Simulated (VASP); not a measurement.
A (001) film of CdTe (zinc blende) is held to a substrate: the a axis is strained and b keeps its length, while the normal axis and the ions relax (no surfaces; a periodic cell). The unstrained cell:

```
CELL_PARAMETERS angstrom
      4.53352     0.00000     0.00000
      0.00000     4.53352     0.00000
      0.00000     0.00000     6.39878
ATOMIC_POSITIONS crystal
  Cd 0.00000 0.00000 0.00000
  Cd 0.50000 0.50000 0.50000
  Te 0.50000 0.00000 0.25000
  Te 0.00000 0.50000 0.75000
```

Level of theory: LDA (Ceperley-Alder, Perdew-Zunger), VASP's LDA PAW potentials (set 64) (plane waves; VASP). The films relaxed at 500 eV, and energies and bands are at 400 eV on a 5×5×4 Γ-centred mesh. The normal strain counts from the bulk cell relaxed at the lower cut-off, which is slightly too small and not quite cubic (short along the normal). All normal strains therefore carry a positive offset, and the energies favour tension: these asymmetries between compression and tension are largely numerical, and the elastic response is in the change of normal strain from row to row; gaps come from mesh and path in this cell's own zone, into which the crystal's zone is folded, and 0.00 means none. mBJ runs use the same cells.

Unless said otherwise, spin-orbit coupling is left out, though it shifts the bands of the heavy elements here.

```
strain along a (%)  strain along the normal (%)  E over the lowest row (meV/atom)  gap, LDA (eV)  gap, mBJ (eV)
------------------  ---------------------------  --------------------------------  -------------  -------------
-2                                          [?]                               [?]            [?]            [?]
-1                                        +1.19                               0.7           0.60           1.88
+1                                        -0.18                               0.0           0.61           1.88
+2                                          [?]                               [?]            [?]            [?]
```

Problem. Some entries are withheld; supply them.

Solution. 
- -2, strain along the normal (%): +1.86
- -2, E over the lowest row (meV/atom): 2.4
- -2, gap, LDA (eV): 0.56
- -2, gap, mBJ (eV): 1.84
- +2, strain along the normal (%): -0.90
- +2, E over the lowest row (meV/atom): 1.0
- +2, gap, LDA (eV): 0.58
- +2, gap, mBJ (eV): 1.85

Runs of the series that failed, ran out of time, didn't relax or are held back are left out.

The compound is CdTe in the zinc blende structure.
